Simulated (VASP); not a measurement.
GeSe in the cubic rocksalt structure (space group Fm-3m): the formation energy from VASP (plane waves, PAW) at two levels of theory. This structure is held by symmetry: in PBEsol it has imaginary phonons at Γ, and GeSe's ground state is a layered orthorhombic phase. The references are the elements' solids at the same level; no temperature or zero-point terms are added.    The selenium reference is the trigonal solid of weakly bound chains. Without a dispersion term, the binding between them is unreliable, which carries over to the formation energy.

```tsv
level	formation energy (eV/atom)
LDA	-0.236
PBEsol	-0.239
```

The cell of the LDA run:

```cif
data_GeSe
_chemical_formula_sum 'Ge1 Se1'
_space_group_name_H-M_alt 'P 1'
_space_group_IT_number 1
_cell_length_a 3.90011
_cell_length_b 3.90011
_cell_length_c 3.90011
_cell_angle_alpha 60.000
_cell_angle_beta 60.000
_cell_angle_gamma 60.000
loop_
_space_group_symop_operation_xyz
  'x, y, z'
loop_
_atom_site_label
_atom_site_type_symbol
_atom_site_fract_x
_atom_site_fract_y
_atom_site_fract_z
_atom_site_occupancy
Ge1 Ge 0.00000 0.00000 0.00000 1
Se1 Se 0.50000 0.50000 0.50000 1
```

Only levels that ran to the end are used. Left out are those held back, those with too coarse a band path, GW runs whose mesh misses a band edge, hybrids' fits of cells that aren't cubic and levels without matching references; a question may draw on a part of the rest.
